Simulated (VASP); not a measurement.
# CuH₂OF: constrained RPA: how the levels kept from screening move one pair's Coulomb integrals

CuH₂OF, molecule in box, 5 atoms in the cell. PBE, constrained RPA for the effective Coulomb interaction; PAW potentials O_GW, Cu_GW, F_GW, H_GW (PBE set).

Room added around the molecule (Å): 8; Target states: HOMO and LUMO; Empty bands asked for: 366; Cutoff of the response function (eV): 80.

## Input

INCAR.step1:
```
SYSTEM = CuH2OF
ALGO = Normal ; EDIFF = 1E-7
ENCUT = 490 ; GGA = PE
ISMEAR = -1 ; LASPH = .TRUE.
LCHARG = .FALSE. ; LWAVE = .TRUE.
NELM = 150 ; PREC = Accurate
SIGMA = 0.02
```

INCAR.step2, as INCAR.step1 but for:
```
- NELM = 150
+ LOPTICS = .TRUE.
+ NBANDS = 379
+ NELM = 40
+ NELMIN = 12
```

INCAR.step3:
```
SYSTEM = CuH2OF
ALGO = CRPA ; ENCUT = 490
ENCUTGW = 80 ; GGA = PE
ISMEAR = -1 ; LASPH = .TRUE.
LCHARG = .FALSE. ; LOCALIZED_BASIS = BLOCH
LWAVE = .FALSE. ; NBANDS = 380
NTARGET_STATES = 13 14 ; PREC = Accurate
PRECFOCK = Fast ; SIGMA = 0.02
```

INCAR.step4, as INCAR.step3 but for:
```
+ NCRPA_BANDS = 13 14
```

INCAR.step5 to INCAR.step6 change the same tag again: NCRPA_BANDS = 12 13 14 15, 11 12 13 14 15 16.

KPOINTS:
```
k-points
0
Gamma
  1 1 1
```

POSCAR:
```
CuH2OF
1.0
   11.5900000000      0.0000000000      0.0000000000
    0.0000000000     10.3300000000      0.0000000000
    0.0000000000      0.0000000000     10.1700000000
O Cu F H
1 1 1 2
Direct
    0.4040681700      0.5394240100      0.4478564500
    0.5353968900      0.4599370800      0.5309832900
    0.6550776500      0.3873717300      0.6066961700
    0.3449223500      0.5670425900      0.5081219400
    0.4227998300      0.6126282700      0.3933038300
```

Commands (each step's output is kept before the next begins):
```
cat potpaw_PBE.64/O_GW/POTCAR potpaw_PBE.64/Cu_GW/POTCAR potpaw_PBE.64/F_GW/POTCAR potpaw_PBE.64/H_GW/POTCAR > POTCAR
cp INCAR.step1 INCAR
mpirun -np 4 vasp_std > vasp.out
cp INCAR.step2 INCAR
mpirun -np 4 vasp_std > vasp.out
cp INCAR.step3 INCAR
mpirun -np 4 vasp_std > vasp.out
rm WFULL*.tmp
cp INCAR.step4 INCAR
mpirun -np 4 vasp_std > vasp.out
rm WFULL*.tmp
cp INCAR.step5 INCAR
mpirun -np 4 vasp_std > vasp.out
rm WFULL*.tmp
cp INCAR.step6 INCAR
mpirun -np 4 vasp_std > vasp.out
```

## Result

- Smallest screened Coulomb mean in the table (eV): 7.22
- Largest (eV): 7.76

The same integrals with different levels kept from screening:

| Transitions left out of the screening | Number of target states | Screened Coulomb mean (eV) | Screened exchange between states (eV) | Bare exchange between states (eV) |
|---|---|---|---|---|
| nothing | 2 | 7.22 | 0.09 | 0.11 |
| HOMO and LUMO (bands 13 to 14) | 2 | 7.23 | 0.09 | 0.11 |
| HOMO-1 to LUMO+1 (bands 12 to 15) | 2 | 7.23 | 0.09 | 0.11 |
| HOMO-2 to LUMO+2 (bands 11 to 16) | 2 | 7.76 | 0.09 | 0.11 |

Target levels:

| Band | Energy (eV) | Occupation |
|---|---|---|
| 13 | -4.88 | 1.00 |
| 14 | -2.15 | 0.00 |

Limits: another level lies only 0.13 eV from the targets, so small changes of the settings can swap it in.

VASP 6.6.1 took 517 s on 4 cores (Intel Xeon Platinum 8259CL @ 2.50GHz (Skylake/Cascade Lake)), a shared host.
